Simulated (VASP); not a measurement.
Input:

```
O2Si
1.0
    2.30083    -3.98515     0.00000
    2.30083     3.98515     0.00000
    0.00000     0.00000     5.21498
Si O
3 6
Direct
  0.00000   0.44371   0.33333
  0.55629   0.55629   0.00000
  0.44371   0.00000   0.66667
  0.30675   0.39338   0.24310
  0.60662   0.91337   0.90977
  0.69325   0.08663   0.42356
  0.91337   0.60662   0.09023
  0.39338   0.30675   0.75690
  0.08663   0.69325   0.57644
```

Method: PBEsol GGA, VASP's PBE PAW potentials (set 64) (plane waves; VASP). Numerical set-up: 620 eV cut-off, 6×6×4 Γ-centred mesh, Gaussian smearing of 0.050 eV, potentials Si O.

Energy and stress use the plane-wave basis of the starting cell.

Problem. The ions, cell shape and volume at an external pressure of 20.0 GPa are relaxed. Give the cell that the relaxation ends in.

Solution. 
```
O2Si
1.0
    2.19679    -3.80495     0.00000
    2.19679     3.80495     0.00000
    0.00000     0.00000     5.14127
Si O
3 6
Direct
  0.00000   0.43147   0.33333
  0.56853   0.56853   0.00000
  0.43147   0.00000   0.66667
  0.32082   0.37686   0.24912
  0.62314   0.94396   0.91579
  0.67918   0.05604   0.41755
  0.94396   0.62314   0.08421
  0.37686   0.32082   0.75088
  0.05604   0.67918   0.58245
```
Space group P3_221 (154), at a tolerance of 0.03 Å.

Problem. How do energy and volume change from the first to the last step?

Solution. The energy (σ→0) changes by +97.7 meV/atom and the volume by -10.1 %, in 19 ionic steps.

The compound is SiO2 in the quartz structure. This run relaxes it under an external pressure of 20 GPa. Symmetry was kept, so distortions that lower it aren't found.
